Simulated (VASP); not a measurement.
VASP runs on CaPb3 (space group Pm-3m) share one base input (LDA (Ceperley-Alder, Perdew-Zunger), plane waves, VASP's LDA PAW potentials (set 64)) and change the settings named in each case.

### POSCAR
```
CaPb3
1.0
  4.8875230000   0.0000000000   0.0000000000
  0.0000000000   4.8875230000   0.0000000000
  0.0000000000   0.0000000000   4.8875230000
Ca Pb
1 3
Cart
  0.0000000000   0.0000000000   0.0000000000
  0.0000000000   2.4437615000   2.4437615000
  2.4437615000   0.0000000000   2.4437615000
  2.4437615000   2.4437615000   0.0000000000
```

**INCAR**
```
! general
SYSTEM  = CaPb3
PREC    = Accurate
ENCUT   = 300   ! plane-wave cut-off (eV)
LREAL   = F   ! projection in real space or not
LASPH   = T   ! aspherical one-centre terms

! electronic loop
EDIFF   = 1E-6
NELM    = 100
ALGO    = Normal   ! blocked Davidson
LMAXMIX = 4   ! l cut-off of mixed one-centre charges

! smearing
ISMEAR  = 0
SIGMA   = 0.136   ! width (eV)

! ions
ISIF    = 2

! output
LWAVE   = F
LCHARG  = F
```

KPOINTS:
```
Automatic
0
gamma
6 6 6
0 0 0
```

POTCAR, in this order: Ca_sv Pb_d (LDA.64 set). Program: vasp_std.

| change | E(σ→0) (eV/atom) | pressure (GPa) | −TS (eV) |
|---|---|---|---|
| base run | -4.1264 | -2.90 | -0.0168 |
| GGA = PS, POTCAR Ca_sv Pb_d (PBE.64 set) | -3.8898 | … | … |
| GGA_COMPAT = .FALSE., LNONCOLLINEAR = .TRUE., LSORBIT = .TRUE., MAGMOM = 0.0 0.0 0.0 0.0 0.0 0.0 0.0 0.0 0.0 0.0 0.0 0.0, program vasp_ncl | -4.5474 | -2.67 | -0.0227 |
| KPOINTS 5×5×5 Γ-centred mesh | -4.0938 | -2.58 | -0.0367 |

Q: Fill in the missing entries.

A: 
- GGA = PS, POTCAR Ca_sv Pb_d (PBE.64 set), pressure (GPa): -1.19
- GGA = PS, POTCAR Ca_sv Pb_d (PBE.64 set), −TS (eV): -0.0171

Energies of different potentials or functionals have different zeros.  Unless said otherwise, spin-orbit coupling is left out, though it shifts the bands of the heavy elements here. At 300 eV the pressure can carry a Pulay error.

Left out are runs that ran out of time, are held back, or changed the cell or the kind of run, fixed moments of cells without a moment, rows past the twelfth, gaps on odd meshes, pressures of charged cells and columns that move by less than the noise.

The structure comes from a computed database's CaPb3 entry (Pm-3m); how it stands against other phases isn't given here. The cell was not relaxed at this level, its lattice was scaled by up to 2.5 %.
